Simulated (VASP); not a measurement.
A convergence study with VASP on GaN (zinc blende): one setting is varied, all else stays as given below, so the limit is that of these other settings. ε∞ is the independent-particle value.

```xyz
2
Lattice="0.0000 2.2600 2.2600 2.2600 0.0000 2.2600 2.2600 2.2600 0.0000" Properties=species:S:1:pos:R:3 pbc="T T T"
Ga     0.0000     0.0000     0.0000
N      1.1300     1.1300     1.1300
```

Calculation: LDA (Ceperley-Alder, Perdew-Zunger), VASP's LDA PAW potentials (set 64) (plane waves; VASP). The tightest run used: 700 eV cut-off, 8×8×8 Γ-centred mesh, Gaussian smearing of 0.050 eV, potentials Ga_d N.

Problem. The settings run are NBANDS = 10; NBANDS = 11; NBANDS = 13; NBANDS = 17; NBANDS = 25; NBANDS = 41; NBANDS = 73; NBANDS = 137. From which on does the mean ε∞ stay within 0.1  of the tightest run?

Solution. From NBANDS = 25 on: it is off by 0.05 there and by no more than 0.1 in any finer run, while NBANDS = 17 is off by 0.11.
```
setting       mean ε∞  bands  difference judged ()
------------  -------  -----  --------------------
NBANDS = 10      4.64     10                  1.85
NBANDS = 11      5.53     11                  0.96
NBANDS = 13      6.23     13                  0.26
NBANDS = 17      6.38     17                  0.11
NBANDS = 25      6.44     25                  0.05
NBANDS = 41      6.47     41                  0.02
NBANDS = 73      6.48     73                  0.01
NBANDS = 137     6.49    137                  0.00
```

The compound is GaN in the zinc blende structure, a metastable form; wurtzite is the usual one. The cell was not relaxed at this level.
